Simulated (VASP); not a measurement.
YN (rock salt), at 1.04 of the tabulated volume:

```
CELL_PARAMETERS angstrom
      0.00000     2.47211     2.47211
      2.47211     0.00000     2.47211
      2.47211     2.47211     0.00000
ATOMIC_POSITIONS crystal
  Y  0.00000 0.00000 0.00000
  N  0.50000 0.50000 0.50000
```

The lowest empty band near X, direction across the valley's axis, from mBJ (TB09) with spin-orbit coupling in VASP (PAW); its two spin partners are averaged. The gap over the points computed is 1.14 eV, and the next band on that side lies 5.48 eV away at the edge.

Numerical set-up: 520 eV cut-off, 10×10×10 Γ-centred mesh, Gaussian smearing of 0.050 eV, potentials Y_sv N.

```csv
distance from the edge in k (1/Å),distance in energy (meV)
0.018,5.6
0.025,10.7
0.035,20.9
0.050,42.2
0.070,81.4
```

Task: Fit E(1 + αE) = ħ²k²/2m* (ħ²/2m0 = 3.810 eV Å²) and predict the row at 0.095 1/Å.

Result: Least squares on the energies gives the electron mass m* = 0.221 m0 and α = 0.44 per eV, and so 145.9 meV. The run gave 146.2 meV, +0.3 meV from the fit.

Left out are points under 3 meV from the edge, since the levels carry 0.1 meV, and points farther than half the way to the next band.

The compound is YN in the rock salt structure. The cell was not relaxed at this level.
